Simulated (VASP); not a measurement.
Output of a VASP run:

File OSZICAR:
```
       N       E                     dE             d eps       ncg     rms          rms(c)
DAV:   1     0.731177168653E+02    0.73118E+02   -0.70654E+03   384   0.113E+03
DAV:   2    -0.363713481596E+01   -0.76755E+02   -0.72208E+02   460   0.209E+02
DAV:   3    -0.750473915113E+01   -0.38676E+01   -0.38290E+01   536   0.435E+01
DAV:   4    -0.767216965004E+01   -0.16743E+00   -0.16730E+00   532   0.857E+00
DAV:   5    -0.767751425200E+01   -0.53446E-02   -0.53444E-02   536   0.124E+00    0.246E+01
DAV:   6    -0.761077339103E+01    0.66741E-01   -0.98480E-02   464   0.222E+00    0.147E+01
DAV:   7    -0.760728168087E+01    0.34917E-02   -0.12605E-01   480   0.285E+00    0.719E-01
DAV:   8    -0.760678455911E+01    0.49712E-03   -0.13364E-02   468   0.681E-01    0.259E-01
DAV:   9    -0.760698553149E+01   -0.20097E-03   -0.61341E-04   496   0.207E-01    0.923E-02
DAV:  10    -0.760705112485E+01   -0.65593E-04   -0.65398E-05   544   0.562E-02    0.214E-02
DAV:  11    -0.760706505067E+01   -0.13926E-04   -0.16048E-05   472   0.320E-02    0.961E-03
DAV:  12    -0.760706481033E+01    0.24034E-06   -0.52447E-07   608   0.468E-03    0.416E-03
DAV:  13    -0.760706457024E+01    0.24010E-06   -0.13782E-07   464   0.275E-03    0.366E-03
DAV:  14    -0.760706452224E+01    0.48001E-07   -0.60480E-09   328   0.882E-04
   1 F= -.21488541E+01 E0= -.21488541E+01  d E =-.214885E+01
```

OUTCAR:
```
------------------------ aborting loop because EDIFF is reached ----------------------------------------
  FORCE on cell =-STRESS in cart. coord.  units (eV):
  Direction    XX          YY          ZZ          XY          YZ          ZX
  --------------------------------------------------------------------------------------
  Total        5.4533018      5.4533018      5.4533018      0.0000000      0.0000000      0.0000000
  in kB      149.8651039    149.8651039    149.8651039      0.0000000      0.0000000      0.0000000
  external PRESSURE =      -0.1348961 kB  Pullay stress =     150.0000000 kB
  volume of cell :       58.30
      direct lattice vectors                 reciprocal lattice vectors
     0.000000000  3.077607281  3.077607281    -0.162463874  0.162463874  0.162463874
     3.077607281  0.000000000  3.077607281     0.162463874 -0.162463874  0.162463874
     3.077607281  3.077607281  0.000000000     0.162463874  0.162463874 -0.162463874
 POSITION                                       TOTAL-FORCE (eV/Angst)
 -----------------------------------------------------------------------------------
      0.00000      0.00000      0.00000        -0.000000     -0.000000     -0.000000
      3.07761      3.07761      3.07761         0.000000      0.000000      0.000000
 -----------------------------------------------------------------------------------
    total drift:                                0.000000     -0.000000     -0.000000
  FREE ENERGIE OF THE ION-ELECTRON SYSTEM (eV)
  ---------------------------------------------------
  free  energy   TOTEN  =        -7.6070645222 eV

  energy  without entropy=       -7.6070645222  energy(sigma->0) =       -7.60706452
  enthalpy is  TOTEN    =        -2.1488540972 eV   P V=        5.4582104250

 reached required accuracy - stopping structural energy minimisation
```
(Selected blocks of OUTCAR.)

POSCAR:
```
SrTe
1
   -0.0000000000     3.0776072810     3.0776072810
    3.0776072810    -0.0000000000     3.0776072810
    3.0776072810     3.0776072810     0.0000000000
Sr Te
1 1
Direct
  0.0000000000   0.0000000000   0.0000000000
  0.5000000000   0.5000000000   0.5000000000
```

**Question.** Reconstruct the remaining input files.

**Answer.** One answer among several that fit: the input of the run itself, PBE GGA, plane waves, VASP's PBE PAW potentials (set 64).

### INCAR
```
SYSTEM = SrTe
PREC = Accurate
ENCUT = 480
EDIFF = 1E-7
NELM = 100
ALGO = Normal
LREAL = .FALSE.
LASPH = .TRUE.
ISMEAR = 0
SIGMA = 0.05
GGA = PE
LMAXMIX = 4
LWAVE = .FALSE.
LCHARG = .FALSE.
ISIF = 3
IBRION = 2
NSW = 40
EDIFFG = -0.01
PSTRESS = 150
```

**KPOINTS**
```
Automatic
0
Gamma
 6 6 6
0 0 0
```

POTCAR, in this order: Sr_sv Te (PBE.64 set). Program: vasp_std.

The compound is SrTe in the rock salt structure. It was relaxed first under an external pressure of 15 GPa.
